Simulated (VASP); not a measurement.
Here is the system:

```
TaS2
1.0
    3.32024     0.00000     0.00000
   -1.66012     2.87541     0.00000
    0.00000     0.00000    12.60175
Ta S
2 4
Direct
  0.00000   0.00000   0.25000
  0.00000   0.00000   0.75000
  0.33333   0.66667   0.12725
  0.66667   0.33333   0.62725
  0.33333   0.66667   0.37275
  0.66667   0.33333   0.87275
```

Method: SCAN meta-GGA, VASP's PBE PAW potentials (set 64) (plane waves; VASP 6.6.1). Numerical set-up: 400 eV cut-off, 12×12×3 Γ-centred mesh, tetrahedra with Blöchl corrections, potentials Ta_pv S.

Unless said otherwise, spin-orbit coupling is left out, though it shifts the bands of the heavy elements here.

Task: Predict the energy per atom (σ→0), band gap (over mesh and band path) with the smallest direct gap where there is one.

Result: 
```json
{
  "band gap (over mesh and band path)": "none (metal, semimetal or under 0.01 eV)",
  "energy per atom (σ→0)": "-29.747 eV/atom"
}
```

Total energies compare only between runs with the same potentials, cut-off and functional.

The structure comes from a measured TaS2 entry (P6_3/mmc) of the Crystallography Open Database, whose conditions weren't checked. It was relaxed first.
